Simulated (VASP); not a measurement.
MnSiNi (space group P6_3/mmc): computed properties

Computed with PBEsol GGA, VASP's PBE PAW potentials (set 64) (plane waves; VASP).

```
Quantity                                                                                Value
----------------------------------  ---------------------------------------------------------
space group                                                                    P6_3/mmc (194)
cell                                a = b = 4.000 Å, c = 4.774 Å, α = β = 90.00°, γ = 120.00°
volume per atom                                                                 11.02 Å³/atom
band gap (over mesh and band path)                   none (metal, semimetal or under 0.01 eV)
cell moment                                                                           3.87 μB
density                                                                            7.12 g/cm³
```

```yaml
crystal:
  lattice:
    - [3.99965, 0.00000, 0.00000]
    - [-1.99983, 3.46380, 0.00000]
    - [0.00000, 0.00000, 4.77402]
  atoms:
    - { symbol: Mn, position: [0.66667, 0.33333, 0.75000] }
    - { symbol: Mn, position: [0.33333, 0.66667, 0.25000] }
    - { symbol: Si, position: [0.33333, 0.66667, 0.75000] }
    - { symbol: Si, position: [0.66667, 0.33333, 0.25000] }
    - { symbol: Ni, position: [0.00000, 0.00000, 0.50000] }
    - { symbol: Ni, position: [0.00000, 0.00000, 0.00000] }
```

The run has a spin-polarised start.

The structure comes from a computed database's MnSiNi entry (P6_3/mmc); how it stands against other phases isn't given here. It was relaxed first. Symmetry was kept, so distortions that lower it aren't found.
